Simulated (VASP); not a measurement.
Calculation: PBE GGA, VASP's PBE PAW potentials (set 64) (plane waves; VASP 6.6.1).

VASP ran on this input.

### INCAR
```
SYSTEM = Ir, (111) planes slid
PREC = Normal
ENCUT = 400
EDIFF = 1E-5
NELM = 100
ALGO = Normal
LREAL = Auto
LASPH = .TRUE.
ISMEAR = 1
SIGMA = 0.1
GGA = PE
LMAXMIX = 6
LWAVE = .TRUE.
LCHARG = .FALSE.
NELMIN = 4
SYMPREC = 1E-4
IBRION = 2
ISIF = 2
NSW = 0
EDIFFG = -0.03
```

File POSCAR:
```
Ir, (111) planes slid
1
    2.7152900000     0.0000000000     0.0000000000
   -1.3576450000     2.3515100000     0.0000000000
    0.6788230000     0.3919180000    19.9532250000
Ir
9
Direct
 -0.0000330000  -0.0000170000   0.0001000000
  0.6295960000   0.3147980000   0.1112110000
  0.2592260000   0.6296130000   0.2223220000
  0.8888560000   0.9444280000   0.3334330000
  0.5184850000   0.2592430000   0.4445440000
  0.1481150000   0.5740570000   0.5556560000
  0.7777440000   0.8888720000   0.6667670000
  0.4073740000   0.2036870000   0.7778780000
  0.0370040000   0.5185020000   0.8889890000
```

File KPOINTS:
```
kpoints
0
G
14 14 2
```

POTCAR, in this order: Ir (PBE.64 set). Program: vasp_std.

Output of the run:

### OUTCAR
```
 ion  position               nearest neighbor table
   1  1.000  1.000  0.000-   9 2.60   9 2.60   2 2.72   2 2.72   2 2.72   9 3.23   9 3.23
   2  0.630  0.315  0.111-   1 2.72   3 2.72   3 2.72   1 2.72   3 2.72   1 2.72
   3  0.259  0.630  0.222-   2 2.72   4 2.72   4 2.72   2 2.72   4 2.72   2 2.72
   4  0.889  0.944  0.333-   5 2.72   3 2.72   3 2.72   5 2.72   3 2.72   5 2.72
   5  0.518  0.259  0.445-   4 2.72   4 2.72   4 2.72   6 2.72   6 2.72   6 2.72
   6  0.148  0.574  0.556-   7 2.72   7 2.72   7 2.72   5 2.72   5 2.72   5 2.72
   7  0.778  0.889  0.667-   6 2.72   8 2.72   8 2.72   6 2.72   8 2.72   6 2.72
   8  0.407  0.204  0.778-   9 2.72   7 2.72   7 2.72   9 2.72   7 2.72   9 2.72
   9  0.037  0.519  0.889-   1 2.60   1 2.60   8 2.72   8 2.72   8 2.72   1 3.23   1 3.23
  LATTYP: Found a base centered monoclinic cell.
 ALAT       =     4.7030201780
 B/A-ratio  =     0.5773502546
 C/A-ratio  =     4.2459131210
 COS(beta)  =    -0.0392534464
 Subroutine PRICEL returns:
 Original cell was already a primitive cell.
 Subroutine GETGRP returns: Found  4 space group operations
The static configuration has the point symmetry C_1h.
 The point group associated with its full space group is C_2h.
The dynamic configuration has the point symmetry C_1h.
 Subroutine INISYM returns: Found  4 space group operations
 Subroutine IBZKPT returns following result:
 Found    114 irreducible k-points:

...
```

OSZICAR:
```
       N       E                     dE             d eps       ncg     rms          rms(c)
DAV:   1     0.798116529440E+03    0.79812E+03   -0.30267E+04 10960   0.137E+03
DAV:   2    -0.238509715804E+02   -0.82197E+03   -0.79282E+03 11064   0.480E+02
DAV:   3    -0.800705583917E+02   -0.56220E+02   -0.52705E+02 15056   0.118E+02
DAV:   4    -0.839962848494E+02   -0.39257E+01   -0.36511E+01 15384   0.279E+01
DAV:   5    -0.841617786959E+02   -0.16549E+00   -0.15888E+00 13704   0.449E+00    0.456E+01
DAV:   6    -0.801323926959E+02    0.40294E+01   -0.88001E+00 14584   0.211E+01    0.195E+01
DAV:   7    -0.996182940487E+02   -0.19486E+02   -0.10112E+02 20984   0.751E+01    0.499E+01
DAV:   8    -0.803983013030E+02    0.19220E+02   -0.42364E+01 20752   0.483E+01    0.168E+01
DAV:   9    -0.797287653087E+02    0.66954E+00   -0.14086E+01 18256   0.219E+01    0.792E+00
DAV:  10    -0.793441974744E+02    0.38457E+00   -0.71404E+00 18912   0.156E+01    0.484E+00
DAV:  11    -0.793217430033E+02    0.22454E-01   -0.76978E-01 16160   0.574E+00    0.340E+00
DAV:  12    -0.792169840595E+02    0.10476E+00   -0.69757E-01 18992   0.599E+00    0.158E+00
DAV:  13    -0.792036697435E+02    0.13314E-01   -0.93461E-02 17656   0.222E+00    0.670E-01
DAV:  14    -0.792044262339E+02   -0.75649E-03   -0.29791E-02 18184   0.125E+00    0.524E-01
DAV:  15    -0.792043555694E+02    0.70665E-04   -0.36396E-03 16304   0.453E-01    0.435E-01
DAV:  16    -0.792031449057E+02    0.12107E-02   -0.37176E-03 19384   0.417E-01    0.276E-01
DAV:  17    -0.792029162958E+02    0.22861E-03   -0.51331E-04 17760   0.155E-01    0.197E-01
DAV:  18    -0.792029028616E+02    0.13434E-04   -0.55307E-05 10208   0.501E-02    0.160E-01
DAV:  19    -0.792028501361E+02    0.52726E-04   -0.44830E-05  8784   0.433E-02    0.118E-01
DAV:  20    -0.792028108055E+02    0.39331E-04   -0.74385E-05 11104   0.384E-02    0.749E-02
DAV:  21    -0.792028007576E+02    0.10048E-04   -0.14887E-05  7208   0.201E-02    0.514E-02
DAV:  22    -0.792027986747E+02    0.20828E-05   -0.30360E-06  6320   0.113E-02
   1 F= -.79202799E+02 E0= -.79202746E+02  d E =-.157543E-03
```

**OUTCAR**
```
------------------------ aborting loop because EDIFF is reached ----------------------------------------
  FORCE on cell =-STRESS in cart. coord.  units (eV):
  Direction    XX          YY          ZZ          XY          YZ          ZX
  --------------------------------------------------------------------------------------
  Total        8.0274797      7.6899041      9.5302829      0.2923484     -0.6305852     -1.0922052
  in kB      100.9517027     96.7064310    119.8506037      3.6765054     -7.9300916    -13.7353168
  external PRESSURE =     105.8362458 kB  Pullay stress =       0.0000000 kB
  volume of cell :      127.40
      direct lattice vectors                 reciprocal lattice vectors
     2.715290000  0.000000000  0.000000000     0.368284787  0.212629332 -0.016705743
    -1.357645000  2.351510000  0.000000000     0.000000000  0.425258664 -0.008352862
     0.678823000  0.391918000 19.953225000     0.000000000  0.000000000  0.050117212
 POSITION                                       TOTAL-FORCE (eV/Angst)
 -----------------------------------------------------------------------------------
      1.35765      2.35151      0.00200         0.046240      0.026697      1.044957
      1.35764      0.78384      2.21902        -0.154308     -0.089090      0.053471
      0.00000      1.56767      4.43604        -0.041407     -0.023906     -0.041811
      1.35765      2.35151      6.65306         0.018953      0.010943     -0.018555
      1.35764      0.78384      8.87009         0.000000      0.000000      0.000000
      0.00000      1.56767     11.08713        -0.018953     -0.010943      0.018555
      1.35764      2.35151     13.30415         0.041407      0.023906      0.041811
      1.35765      0.78384     15.52117         0.154308      0.089090     -0.053471
      0.00000      1.56767     17.73820        -0.046240     -0.026697     -1.044957
 -----------------------------------------------------------------------------------
    total drift:                                0.000131      0.000229      0.000608
  FREE ENERGIE OF THE ION-ELECTRON SYSTEM (eV)
  ---------------------------------------------------
  free  energy   TOTEN  =       -79.2027986747 eV

  energy  without entropy=      -79.2026411321  energy(sigma->0) =      -79.20274616
```
(Selected blocks of OUTCAR.)

The cell is a supercell, built from Ir (fcc). VASP warned that the highest band is occupied, so more bands are needed.
